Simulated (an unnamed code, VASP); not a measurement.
# SiGe in two plane-wave programs, part 4 of 4

Aim: how closely do two programs agree when they are given the same cell, functional and k mesh? The cell is generated by rule, not measured, and may not be a known phase. The cell is taken from a series of runs on this material, whose earlier steps may have relaxed, scaled, displaced or heated it; both programs get it as it stands.

VASP 6.6.1 and the unnamed code.

So far: Set-up; VASP: relaxation of cell and atoms, LDA, pair 1; the unnamed code: relaxation of cell and atoms, LDA, pair 1; Differences; VASP: relaxation of cell and atoms, LDA, pair 2; the unnamed code: relaxation of cell and atoms, LDA, pair 2.

## Step 8: VASP: relaxation of cell and atoms, LDA, pair 3

Level of this step: LDA; plane waves and PAW (Si, Ge_d); invented cell (VASP).

The relaxed volume is the usual yardstick between codes: in a stiff, nearly cubic crystal its relative difference is about their pressure difference at one cell divided by the bulk modulus. This pair takes another cell of the material, with 8 atoms against 6 for the pair before.

Contents of INCAR:

```
SYSTEM = SiGe
PREC = Accurate
ENCUT = 500
EDIFF = 1E-07
NELM = 120
ISMEAR = 0
SIGMA = 0.01
LREAL = .FALSE.
ALGO = Normal
GGA = PW92
NBANDS = 44
LORBIT = 11
LWAVE = .FALSE.
LCHARG = .FALSE.
ISIF = 3
ISYM = 2
IBRION = 2
NSW = 80
EDIFFG = -0.005
LASPH = .TRUE.
GGA_COMPAT = .FALSE.
NELMIN = 4
EFERMI = MIDGAP
KPAR = 2
```

Contents of POSCAR:

```
SiGe
1.0
    3.8891860000      0.0000000000      0.0000000000
    0.0000000000      3.8911210000      0.0000000000
    0.0000000000      0.0000000000     11.0230560000
Si Ge
4 4
Direct
    0.0000000000      0.0000000000      0.0066591334
    0.5000000000      0.0000000000      0.1270536501
    0.5000000000      0.5000000000      0.2479463499
    0.0000000000      0.5000000000      0.3683408666
    0.0000000000      0.0000000000      0.4929671500
    0.5000000000      0.0000000000      0.6228777210
    0.5000000000      0.5000000000      0.7521222790
    0.0000000000      0.5000000000      0.8820328500
```

Contents of KPOINTS:

```
Points of the shifted mesh
192
Reciprocal
 0.0625000000  0.0625000000  0.1666666667 1
 0.0625000000  0.0625000000  0.5000000000 1
 0.0625000000  0.0625000000  0.8333333333 1
 0.0625000000  0.1875000000  0.1666666667 1
 0.0625000000  0.1875000000  0.5000000000 1
 0.0625000000  0.1875000000  0.8333333333 1
 0.0625000000  0.3125000000  0.1666666667 1
 0.0625000000  0.3125000000  0.5000000000 1
 0.0625000000  0.3125000000  0.8333333333 1
 0.0625000000  0.4375000000  0.1666666667 1
 0.0625000000  0.4375000000  0.5000000000 1
 0.0625000000  0.4375000000  0.8333333333 1
 0.0625000000  0.5625000000  0.1666666667 1
 0.0625000000  0.5625000000  0.5000000000 1
 0.0625000000  0.5625000000  0.8333333333 1
 0.0625000000  0.6875000000  0.1666666667 1
 0.0625000000  0.6875000000  0.5000000000 1
 0.0625000000  0.6875000000  0.8333333333 1
 0.0625000000  0.8125000000  0.1666666667 1
 0.0625000000  0.8125000000  0.5000000000 1
 0.0625000000  0.8125000000  0.8333333333 1
 0.0625000000  0.9375000000  0.1666666667 1
 0.0625000000  0.9375000000  0.5000000000 1
 0.0625000000  0.9375000000  0.8333333333 1
 0.1875000000  0.0625000000  0.1666666667 1
 0.1875000000  0.0625000000  0.5000000000 1
 0.1875000000  0.0625000000  0.8333333333 1
 0.1875000000  0.1875000000  0.1666666667 1
 0.1875000000  0.1875000000  0.5000000000 1
 0.1875000000  0.1875000000  0.8333333333 1
 0.1875000000  0.3125000000  0.1666666667 1
 0.1875000000  0.3125000000  0.5000000000 1
 0.1875000000  0.3125000000  0.8333333333 1
 0.1875000000  0.4375000000  0.1666666667 1
 0.1875000000  0.4375000000  0.5000000000 1
 0.1875000000  0.4375000000  0.8333333333 1
 0.1875000000  0.5625000000  0.1666666667 1
 0.1875000000  0.5625000000  0.5000000000 1
 0.1875000000  0.5625000000  0.8333333333 1
 0.1875000000  0.6875000000  0.1666666667 1
 0.1875000000  0.6875000000  0.5000000000 1
 0.1875000000  0.6875000000  0.8333333333 1
 0.1875000000  0.8125000000  0.1666666667 1
 0.1875000000  0.8125000000  0.5000000000 1
 0.1875000000  0.8125000000  0.8333333333 1
 0.1875000000  0.9375000000  0.1666666667 1
 0.1875000000  0.9375000000  0.5000000000 1
 0.1875000000  0.9375000000  0.8333333333 1
 0.3125000000  0.0625000000  0.1666666667 1
 0.3125000000  0.0625000000  0.5000000000 1
 0.3125000000  0.0625000000  0.8333333333 1
 0.3125000000  0.1875000000  0.1666666667 1
 0.3125000000  0.1875000000  0.5000000000 1
 0.3125000000  0.1875000000  0.8333333333 1
 0.3125000000  0.3125000000  0.1666666667 1
 0.3125000000  0.3125000000  0.5000000000 1
 0.3125000000  0.3125000000  0.8333333333 1
 0.3125000000  0.4375000000  0.1666666667 1
 0.3125000000  0.4375000000  0.5000000000 1
 0.3125000000  0.4375000000  0.8333333333 1
 0.3125000000  0.5625000000  0.1666666667 1
 0.3125000000  0.5625000000  0.5000000000 1
 0.3125000000  0.5625000000  0.8333333333 1
 0.3125000000  0.6875000000  0.1666666667 1
 0.3125000000  0.6875000000  0.5000000000 1
 0.3125000000  0.6875000000  0.8333333333 1
 0.3125000000  0.8125000000  0.1666666667 1
 0.3125000000  0.8125000000  0.5000000000 1
 0.3125000000  0.8125000000  0.8333333333 1
 0.3125000000  0.9375000000  0.1666666667 1
 0.3125000000  0.9375000000  0.5000000000 1
 0.3125000000  0.9375000000  0.8333333333 1
 0.4375000000  0.0625000000  0.1666666667 1
 0.4375000000  0.0625000000  0.5000000000 1
 0.4375000000  0.0625000000  0.8333333333 1
 0.4375000000  0.1875000000  0.1666666667 1
 0.4375000000  0.1875000000  0.5000000000 1
 0.4375000000  0.1875000000  0.8333333333 1
 0.4375000000  0.3125000000  0.1666666667 1
 0.4375000000  0.3125000000  0.5000000000 1
 0.4375000000  0.3125000000  0.8333333333 1
 0.4375000000  0.4375000000  0.1666666667 1
 0.4375000000  0.4375000000  0.5000000000 1
 0.4375000000  0.4375000000  0.8333333333 1
 0.4375000000  0.5625000000  0.1666666667 1
 0.4375000000  0.5625000000  0.5000000000 1
 0.4375000000  0.5625000000  0.8333333333 1
 0.4375000000  0.6875000000  0.1666666667 1
 0.4375000000  0.6875000000  0.5000000000 1
 0.4375000000  0.6875000000  0.8333333333 1
 0.4375000000  0.8125000000  0.1666666667 1
 0.4375000000  0.8125000000  0.5000000000 1
 0.4375000000  0.8125000000  0.8333333333 1
 0.4375000000  0.9375000000  0.1666666667 1
 0.4375000000  0.9375000000  0.5000000000 1
 0.4375000000  0.9375000000  0.8333333333 1
 0.5625000000  0.0625000000  0.1666666667 1
 0.5625000000  0.0625000000  0.5000000000 1
 0.5625000000  0.0625000000  0.8333333333 1
 0.5625000000  0.1875000000  0.1666666667 1
 0.5625000000  0.1875000000  0.5000000000 1
 0.5625000000  0.1875000000  0.8333333333 1
 0.5625000000  0.3125000000  0.1666666667 1
 0.5625000000  0.3125000000  0.5000000000 1
 0.5625000000  0.3125000000  0.8333333333 1
 0.5625000000  0.4375000000  0.1666666667 1
 0.5625000000  0.4375000000  0.5000000000 1
 0.5625000000  0.4375000000  0.8333333333 1
 0.5625000000  0.5625000000  0.1666666667 1
 0.5625000000  0.5625000000  0.5000000000 1
 0.5625000000  0.5625000000  0.8333333333 1
 0.5625000000  0.6875000000  0.1666666667 1
 0.5625000000  0.6875000000  0.5000000000 1
 0.5625000000  0.6875000000  0.8333333333 1
 0.5625000000  0.8125000000  0.1666666667 1
 0.5625000000  0.8125000000  0.5000000000 1
 0.5625000000  0.8125000000  0.8333333333 1
 0.5625000000  0.9375000000  0.1666666667 1
 0.5625000000  0.9375000000  0.5000000000 1
 0.5625000000  0.9375000000  0.8333333333 1
 0.6875000000  0.0625000000  0.1666666667 1
 0.6875000000  0.0625000000  0.5000000000 1
 0.6875000000  0.0625000000  0.8333333333 1
 0.6875000000  0.1875000000  0.1666666667 1
 0.6875000000  0.1875000000  0.5000000000 1
 0.6875000000  0.1875000000  0.8333333333 1
 0.6875000000  0.3125000000  0.1666666667 1
 0.6875000000  0.3125000000  0.5000000000 1
 0.6875000000  0.3125000000  0.8333333333 1
 0.6875000000  0.4375000000  0.1666666667 1
 0.6875000000  0.4375000000  0.5000000000 1
 0.6875000000  0.4375000000  0.8333333333 1
 0.6875000000  0.5625000000  0.1666666667 1
 0.6875000000  0.5625000000  0.5000000000 1
 0.6875000000  0.5625000000  0.8333333333 1
 0.6875000000  0.6875000000  0.1666666667 1
 0.6875000000  0.6875000000  0.5000000000 1
 0.6875000000  0.6875000000  0.8333333333 1
 0.6875000000  0.8125000000  0.1666666667 1
 0.6875000000  0.8125000000  0.5000000000 1
 0.6875000000  0.8125000000  0.8333333333 1
 0.6875000000  0.9375000000  0.1666666667 1
 0.6875000000  0.9375000000  0.5000000000 1
 0.6875000000  0.9375000000  0.8333333333 1
 0.8125000000  0.0625000000  0.1666666667 1
 0.8125000000  0.0625000000  0.5000000000 1
 0.8125000000  0.0625000000  0.8333333333 1
 0.8125000000  0.1875000000  0.1666666667 1
 0.8125000000  0.1875000000  0.5000000000 1
 0.8125000000  0.1875000000  0.8333333333 1
 0.8125000000  0.3125000000  0.1666666667 1
 0.8125000000  0.3125000000  0.5000000000 1
 0.8125000000  0.3125000000  0.8333333333 1
 0.8125000000  0.4375000000  0.1666666667 1
 0.8125000000  0.4375000000  0.5000000000 1
 0.8125000000  0.4375000000  0.8333333333 1
 0.8125000000  0.5625000000  0.1666666667 1
 0.8125000000  0.5625000000  0.5000000000 1
 0.8125000000  0.5625000000  0.8333333333 1
 0.8125000000  0.6875000000  0.1666666667 1
 0.8125000000  0.6875000000  0.5000000000 1
 0.8125000000  0.6875000000  0.8333333333 1
 0.8125000000  0.8125000000  0.1666666667 1
 0.8125000000  0.8125000000  0.5000000000 1
 0.8125000000  0.8125000000  0.8333333333 1
 0.8125000000  0.9375000000  0.1666666667 1
 0.8125000000  0.9375000000  0.5000000000 1
 0.8125000000  0.9375000000  0.8333333333 1
 0.9375000000  0.0625000000  0.1666666667 1
 0.9375000000  0.0625000000  0.5000000000 1
 0.9375000000  0.0625000000  0.8333333333 1
 0.9375000000  0.1875000000  0.1666666667 1
 0.9375000000  0.1875000000  0.5000000000 1
 0.9375000000  0.1875000000  0.8333333333 1
 0.9375000000  0.3125000000  0.1666666667 1
 0.9375000000  0.3125000000  0.5000000000 1
 0.9375000000  0.3125000000  0.8333333333 1
 0.9375000000  0.4375000000  0.1666666667 1
 0.9375000000  0.4375000000  0.5000000000 1
 0.9375000000  0.4375000000  0.8333333333 1
 0.9375000000  0.5625000000  0.1666666667 1
 0.9375000000  0.5625000000  0.5000000000 1
 0.9375000000  0.5625000000  0.8333333333 1
 0.9375000000  0.6875000000  0.1666666667 1
 0.9375000000  0.6875000000  0.5000000000 1
 0.9375000000  0.6875000000  0.8333333333 1
 0.9375000000  0.8125000000  0.1666666667 1
 0.9375000000  0.8125000000  0.5000000000 1
 0.9375000000  0.8125000000  0.8333333333 1
 0.9375000000  0.9375000000  0.1666666667 1
 0.9375000000  0.9375000000  0.5000000000 1
 0.9375000000  0.9375000000  0.8333333333 1
```

Potentials, in the order of the species: Si and Ge_d (LDA family, release 64).

Started as:

```bash
> mpirun -np 2 vasp_std
```

Numbers of over 12 decimals in the logs are rounded to 6 here.

What it wrote:

```text
[banner, memory and clock lines left out]
running    2 mpi-ranks, on    1 nodes
[...]
[... a notice as in an earlier step ...]

 LDA part: xc-table for (Slater(with rela. corr.)+PW92), standard interpolation
 POSCAR, INCAR and KPOINTS ok, starting setup
[...]
entering main loop
       N       E                     dE             d eps       ncg     rms          rms(c)
DAV:   1     0.719126216542E+03    0.71913E+03   -0.33137E+04 20448   0.342E+03
DAV:   2     0.894998581074E+02   -0.62963E+03   -0.61197E+03 16896   0.898E+02
DAV:   3    -0.369581843386E+02   -0.12646E+03   -0.12360E+03 18772   0.214E+02
DAV:   4    -0.452402954550E+02   -0.82821E+01   -0.82363E+01 20748   0.632E+01
[...]
DAV:  14    -0.445394198699E+02    0.10992E-06   -0.74858E-06 23064   0.277E-02    0.481E-03
DAV:  15    -0.445394195242E+02    0.34569E-06   -0.97938E-07 19852   0.143E-02    0.214E-03
DAV:  16    -0.445394194452E+02    0.78933E-07   -0.34857E-07 15176   0.762E-03
   1 F= -.44539419E+02 E0= -.44539419E+02  d E =-.445394E+02
[...]
N       E                     dE             d eps       ncg     rms          rms(c)
DAV:   1    -0.445394615768E+02   -0.42053E-04   -0.19409E-03 24100   0.318E-01    0.338E-02
DAV:   2    -0.445394425941E+02    0.18983E-04   -0.74415E-05 21712   0.110E-01    0.191E-02
DAV:   3    -0.445394330871E+02    0.95071E-05   -0.21400E-05 23208   0.756E-02    0.405E-03
DAV:   4    -0.445394332502E+02   -0.16307E-06   -0.64128E-06 18504   0.612E-02    0.216E-03
DAV:   5    -0.445394332324E+02    0.17792E-07   -0.12605E-06 20436   0.242E-02    0.117E-03
DAV:   6    -0.445394332473E+02   -0.14919E-07   -0.43816E-07 15848   0.858E-03
   2 F= -.44539433E+02 E0= -.44539433E+02  d E =-.138020E-04
 trial-energy change:   -0.000014  1 .order   -0.000013   -0.000018   -0.000009
 step:   1.6487(harm=  1.9761)  dis= 0.00061  next Energy=   -44.539436 (dE=-0.168E-04)
 reached required accuracy - stopping structural energy minimisation
```

Parts of OUTCAR (step 8):

```text
  Total        0.0208471      0.0200321      0.0080503      0.0000000      0.0000000      0.0000000
  in kB        0.2001921      0.1923650      0.0773063      0.0000000      0.0000000      0.0000000
  external PRESSURE =       0.1566211 kB  Pullay stress =       0.0000000 kB

 POSITION                                       TOTAL-FORCE (eV/Angst)
 -----------------------------------------------------------------------------------
      0.00000      0.00000      0.07377         0.000000      0.000000      0.002948
      1.94468      0.00000      1.40039         0.000000      0.000000      0.003532
      1.94468      1.94590      2.73307         0.000000      0.000000     -0.003532
      0.00000      1.94590      4.05969         0.000000      0.000000     -0.002948
      0.00000      0.00000      5.43339         0.000000      0.000000     -0.004781
      1.94468      0.00000      6.86585         0.000000      0.000000     -0.001223
      1.94468      1.94590      8.29015         0.000000      0.000000      0.001223
      0.00000      1.94590      9.72261         0.000000      0.000000      0.004781
 -----------------------------------------------------------------------------------
    total drift:                                0.000000     -0.000000      0.000000

  FREE ENERGIE OF THE ION-ELECTRON SYSTEM (eV)
  ---------------------------------------------------
  free  energy   TOTEN  =       -44.5394332473 eV

  energy  without entropy=      -44.5394332473  energy(sigma->0) =      -44.53943325

[... 1 part as in an earlier step ...]

[... 3 further parts left out ...]
[key lines of the parts left out:]
E-fermi :   5.7041
```

## Step 9: unnamed code: relaxation of cell and atoms, LDA, pair 3

The same cell, functional (in two slightly different forms) and mesh now go to the unnamed code, which takes its cutoff from its data sets.

The cell is taken from a series of runs on this material, whose earlier steps may have relaxed, scaled, displaced or heated it; both programs get it as it stands.

Contents of input.yaml:

```yaml
crystal:
  lattice:
    - [3.889186224, 0.0, 0.0]
    - [0.0, 3.8911211375, 0.0]
    - [0.0, 0.0, 11.0230563391]
  atoms:
    - { symbol: Si, position: [0.0, 0.0, 0.0066591152] }
    - { symbol: Si, position: [0.5, 0.0, 0.1270536523] }
    - { symbol: Si, position: [0.5, 0.5, 0.2479463477] }
    - { symbol: Si, position: [0.0, 0.5, 0.3683408848] }
    - { symbol: Ge, position: [0.0, 0.0, 0.4929671362] }
    - { symbol: Ge, position: [0.5, 0.0, 0.6228777107] }
    - { symbol: Ge, position: [0.5, 0.5, 0.7521222893] }
    - { symbol: Ge, position: [0.0, 0.5, 0.8820328638] }
kpoints:
  mp_grid: { grid: [8, 8, 3], shift: [0.5, 0.5, 0.5] }
hamiltonian:
  xc: lda
  pseudopotentials: { kind: paw, paw: { folder: soft_1 }, xc_functional: pbe }
scf:
  occupations: { method: fixed }
output:
  forces: true
  stress: true
  eigenvalues: true
relax:
  adjacent_minimum: "off"
  f_tol: 0.001
  max_steps: 60
  cell: { stress_tol: 0.01 }
```

Started as:

```bash
> dft run input.yaml --threads 4 --pin off --max-ram 16384MiB --backend cpu --events-out ev --progress --plain --runs-dir out
```

What it wrote:

```text
[...]
Crystal: 8 atoms, lattice volume = 166.815 Å³
Basis set: ecut = 420 eV, 3325 PW (Γ)
Bands: 44, of which v1, the nominal top of the filled ones, is band 36 counted from 1 (35 counted from 0)
Symmetry: 8 space group operations
[...]
k-points: 32 of 192
[...]
- [3.889134, 0, 0]
    - [0, 3.891828, 0.0]
    - [0, 0.0, 11.020474]
  atoms:
    - { symbol: Si, position: [0, 0, 0.00666799] }
    - { symbol: Si, position: [0.5, 0, 0.127060] }
    - { symbol: Si, position: [0.5, 0.500000, 0.247940] }
    - { symbol: Si, position: [0, 0.500000, 0.368332] }
    - { symbol: Ge, position: [0, 0, 0.492957] }
    - { symbol: Ge, position: [0.5, 0, 0.622890] }
    - { symbol: Ge, position: [0.5, 0.500000, 0.752110] }
    - { symbol: Ge, position: [0, 0.500000, 0.882043] }
[key lines of the parts left out:]
SCF converged after 6 iterations
Free energy (F): -19297.447913 eV
Fermi energy:    7.369118 eV
P = ⅓ Tr σ = -0.0005 GPa (-0.005 kbar)
```

It took 22 s on 4 threads of Arm Neoverse V1, shared host; peak memory 0.58 GiB.

## Step 10: Comparison

Compared:

| quantity | unnamed code | VASP | difference |
| --- | --- | --- | --- |
| volume (Å³) | 166.80 | 166.84 | -0.02 % |
| edge a after relaxation, in the typed setting (Å) | 3.889 | 3.889 | -0.01 % |
| edge b after relaxation, in the typed setting (Å) | 3.892 | 3.892 | +0.00 % |
| edge c after relaxation, in the typed setting (Å) | 11.021 | 11.023 | -0.02 % |

## Step 11: What came out

```yaml
difference_in_volume_relaxation_of_cell_and_atoms_lda_pair_1: -0.043 %
difference_in_volume_relaxation_of_cell_and_atoms_lda_pair_2: -0.027 %
difference_in_volume_relaxation_of_cell_and_atoms_lda_pair_3: -0.024 %
```

What this shows: The difference in volume is -0.043 % (relaxation of cell and atoms, LDA, pair 1), within the 1.2 % picked in this series as the mark of a large difference, as far as the stopping tolerances let one tell. VASP runs on this material, other cells and data sets included, that failed, so that no pair exists: relaxation of cell and atoms, LDA (timeout). 2 further pairs of this series are not shown here. How closely two codes agree says nothing of how well the functional describes the real material.

[Lines on the potential files, build, host, timing and source positions are cut from VASP's logs without a mark.]

[Logs are printed without paths, hosts, clocks, repeated set-up lines and the standing remarks that a program may print on its own settings, such as how far it seeks lower states.]

[Hosts, paths, dates, database ids (printed as entryN), source tags and the programs' standing remarks are cut or masked in the printed files.]

[VASP runs that did not converge can be left out without a line of their own.]
